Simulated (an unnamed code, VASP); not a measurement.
# NiSe2 (1T NiSe2 monolayer) in two plane-wave programs, part 2 of 2

Wanted: the spread between two codes on one cell, functional and k mesh. Of the first pair: The structure shown is the end of the unnamed-code relaxation below.

VASP 6.6.1 and the unnamed code.

So far. Step 4 (Differences): The largest component of a force difference here is 12 meV/Å. A gap on the mesh is an upper bound, since the band edges may lie between its points. Where the cell holds vacuum, a pressure given here is an average over it and none of the material.

### Step 6. VASP: single point, PBE, start cell, pair 2

Level of this step: PBE, no spin polarisation; plane waves and PAW (Ni, Se) (VASP).

The same cell, functional, mesh and smearing now go to VASP, with its own data sets.

Contents of INCAR:

```
SYSTEM = NiSe2
PREC = Accurate
ENCUT = 520
EDIFF = 1E-06
NELM = 120
ISMEAR = -1
SIGMA = 0.05
LREAL = .FALSE.
ALGO = Normal
GGA = PE
NBANDS = 17
LASPH = .TRUE.
LORBIT = 11
LWAVE = .FALSE.
LCHARG = .FALSE.
ISIF = 2
GGA_COMPAT = .FALSE.
EFERMI = MIDGAP
```

Contents of POSCAR:

```
NiSe2
1.0
    3.3476800000      0.0000000000      0.0000000000
   -1.6738400000      2.8991760000      0.0000000000
    0.0000000000      0.0000000000     15.8200000000
Ni Se
1 2
Direct
    0.0000000000      0.0000000000      0.5000000000
    0.3333333333      0.6666666667      0.5889949431
    0.6666666667      0.3333333333      0.4110050569
```

Contents of KPOINTS:

```
Automatic mesh
0
Gamma
6 6 1
0 0 0
```

The projector-augmented-wave data sets are Ni and Se (PBE family, release 64).

Launch:

```
mpirun -np 1 vasp_std
```

Numbers of over 12 decimals in the logs are rounded to 6 here.

What it wrote:

```text
[... set-up lines as in an earlier step ...]
 entering main loop
       N       E                     dE             d eps       ncg     rms          rms(c)
DAV:   1     0.145937416720E+03    0.14594E+03   -0.83773E+03   238   0.105E+03
DAV:   2     0.870503849790E-01   -0.14585E+03   -0.14012E+03   308   0.221E+02
DAV:   3    -0.147242157675E+02   -0.14811E+02   -0.14648E+02   266   0.794E+01
DAV:   4    -0.151045070415E+02   -0.38029E+00   -0.37993E+00   322   0.149E+01
[...]
DAV:  20    -0.130013280603E+02   -0.28093E-05   -0.11684E-07   240   0.248E-03    0.795E-04
DAV:  21    -0.130013297671E+02   -0.17068E-05   -0.91117E-08   204   0.170E-03    0.492E-04
DAV:  22    -0.130013302503E+02   -0.48326E-06   -0.21584E-08   216   0.117E-03
   1 F= -.13001330E+02 E0= -.12981905E+02  d E =-.388497E-01
```

OUTCAR, selected parts (step 6):

```text
  Total        1.2213397      1.2213398     -0.7115741      0.0000000      0.0000000      0.0000000
  in kB       12.7444782     12.7444789     -7.4251582      0.0000000      0.0000000      0.0000000
  external PRESSURE =       6.0212663 kB  Pullay stress =       0.0000000 kB

 POSITION                                       TOTAL-FORCE (eV/Angst)
 -----------------------------------------------------------------------------------
      0.00000      0.00000      7.91000         0.000000      0.000000      0.000000
     -0.00000      1.93278      9.31790         0.000000      0.000000     -0.252223
      1.67384      0.96639      6.50210         0.000000     -0.000000      0.252223
 -----------------------------------------------------------------------------------
    total drift:                               -0.000000     -0.000000      0.000000

  FREE ENERGIE OF THE ION-ELECTRON SYSTEM (eV)
  ---------------------------------------------------
  free  energy   TOTEN  =       -13.0013302503 eV

  energy  without entropy=      -12.9624805962  energy(sigma->0) =      -12.98190542

[... 3 further parts left out ...]
[key lines of the parts left out:]
E-fermi :  -1.0139
```

### Step 7. Side by side

What differs besides the data sets and the points named for the pairs above, as far as they apply: the data sets hold 50 valence electrons in the unnamed code (on its default PAW (the set named soft_2) files) and 22 in VASP; the cutoff is 420 eV in the unnamed code and 520 eV in VASP. Total energies have different zeros and are not compared.

Forces (eV/Å; atoms numbered as in POSCAR):

```
atom       unnamed x, y, z          VASP x, y, z
 Ni1   0.000, 0.000, 0.000   0.000, 0.000, 0.000
 Se2  0.000, 0.000, -0.309  0.000, 0.000, -0.252
 Se3   0.000, 0.000, 0.309   0.000, 0.000, 0.252
```

The forces differ by 27 meV/Å r.m.s., which is 22.3 % of the r.m.s. force of 0.119 eV/Å (both taken over all components). Where the cell holds vacuum, a pressure given here is an average over it and none of the material.

### Step 8. What the set-up changes

Further runs change the set-up of one program: the unnamed code's method, potentials or start, or VASP's data sets, cutoff or form of LDA. The table gives that difference for each run.

| run | r.m.s. force difference (meV/Å) |
| --- | --- |
| as above | 27 |
| VASP with the data sets Ni and Se_sv_GW and a cutoff of 620 eV | 22 |

### Step 9. The unnamed code: relaxation, PBE

This run makes the geometry at which the two programs are then compared.

The structure compared here is the end of the unnamed-code relaxation.

This is the run of step 5 again, met here at its other cell.

### Step 10. VASP: single point, PBE, cell relaxed in part, pair 3

The same cell, functional, mesh and smearing now go to VASP, with its own data sets.

Changes to INCAR since step 6:

```diff
@@ -2,3 +2,3 @@
 PREC = Accurate
-ENCUT = 520
+ENCUT = 600
 EDIFF = 1E-06
```

Contents of POSCAR:

```
NiSe2
1.0
    3.5446802136      0.0000000000      0.0000000000
   -1.7723401068      3.0697831132      0.0000000000
    0.0000000000      0.0000000000     15.8200000000
Ni Se
1 2
Direct
    0.0000000000      0.0000000000      0.5000000000
    0.3333333333      0.6666666667      0.5781127131
    0.6666666667      0.3333333333      0.4218872869
```

KPOINTS is that of step 6.

Launch:

```
mpirun -np 1 vasp_std
```

What it wrote:

```text
[... set-up lines as in an earlier step ...]
 entering main loop
       N       E                     dE             d eps       ncg     rms          rms(c)
DAV:   1     0.153941431018E+03    0.15394E+03   -0.88793E+03   238   0.115E+03
DAV:   2     0.211747243172E+01   -0.15182E+03   -0.14629E+03   301   0.230E+02
DAV:   3    -0.149028134159E+02   -0.17020E+02   -0.16704E+02   305   0.827E+01
DAV:   4    -0.153308739144E+02   -0.42806E+00   -0.42767E+00   324   0.155E+01
[...]
DAV:  20    -0.131724613263E+02   -0.45862E-05   -0.27542E-07   231   0.763E-03    0.159E-03
DAV:  21    -0.131724643858E+02   -0.30596E-05   -0.17468E-07   197   0.304E-03    0.715E-04
DAV:  22    -0.131724650554E+02   -0.66955E-06   -0.31874E-08   216   0.183E-03
   1 F= -.13172465E+02 E0= -.13171271E+02  d E =-.238777E-02
```

Parts of OUTCAR (step 10):

```text
  Total        0.0462673      0.0462673      0.0354043      0.0000000      0.0000000     -0.0000000
  in kB        0.4306197      0.4306197      0.3295152      0.0000000      0.0000000     -0.0000000
  external PRESSURE =       0.3969182 kB  Pullay stress =       0.0000000 kB

 POSITION                                       TOTAL-FORCE (eV/Angst)
 -----------------------------------------------------------------------------------
      0.00000      0.00000      7.91000        -0.000000      0.000000     -0.000000
     -0.00000      2.04652      9.14574        -0.000000      0.000000      0.015522
      1.77234      1.02326      6.67426         0.000000     -0.000000     -0.015522
 -----------------------------------------------------------------------------------
    total drift:                               -0.000000     -0.000000      0.000000

  FREE ENERGIE OF THE ION-ELECTRON SYSTEM (eV)
  ---------------------------------------------------
  free  energy   TOTEN  =       -13.1724650554 eV

  energy  without entropy=      -13.1700772875  energy(sigma->0) =      -13.17127117

[... 1 part as in an earlier step ...]

[... 2 further parts left out ...]
[key lines of the parts left out:]
E-fermi :  -1.5056
```

### Step 11. Side by side

What differs besides the data sets and the points named for the pairs above, as far as they apply: the data sets hold 50 valence electrons in the unnamed code (on its default PAW (the set named soft_2) files) and 22 in VASP. Total energies have different zeros and are not compared.

Compared:

```csv
quantity,unnamed code,VASP,difference
pressure (GPa),0.01,0.04,-0.03
gap on the k mesh (eV),0.417,0.387,+0.031
```

The largest component of a force difference here is 7 meV/Å. A gap on the mesh is an upper bound, since the band edges may lie between its points. Where the cell holds vacuum, a pressure given here is an average over it and none of the material.

### Step 12. Outcome

| Property | Result |
| --- | --- |
| difference in gap on the k mesh (single point, PBE, cell relaxed in part, pair 1) | 0.031 eV |
| r.m.s. force difference (single point, PBE, start cell, pair 2) | 27 meV/Å |
| difference in gap on the k mesh (single point, PBE, cell relaxed in part, pair 3) | 0.031 eV |

The r.m.s. force difference is 27 meV/Å (single point, PBE, start cell, pair 2), beyond the 12 meV/Å picked in this series as the mark of a large difference. The data sets hold unlike numbers of valence electrons (50 in the unnamed code and 22 in VASP), so part of the differences may come from the potentials. For single point, PBE, start cell, pair 2, no further run moves any of the tabulated differences by more than a quarter of its size. 1 further pair of this series is not shown here. How closely two codes agree says nothing of how well the functional describes the real material.

[Lines on the potential files, build, host, timing and source positions are cut from VASP's logs without a mark.]

[Logs are printed without paths, hosts, clocks, repeated set-up lines and the standing remarks that a program may print on its own settings, such as how far it seeks lower states.]

[Hosts, paths, dates, database ids (printed as entryN), source tags and the programs' standing remarks are cut or masked in the printed files.]

[VASP runs that did not converge can be left out without a line of their own.]
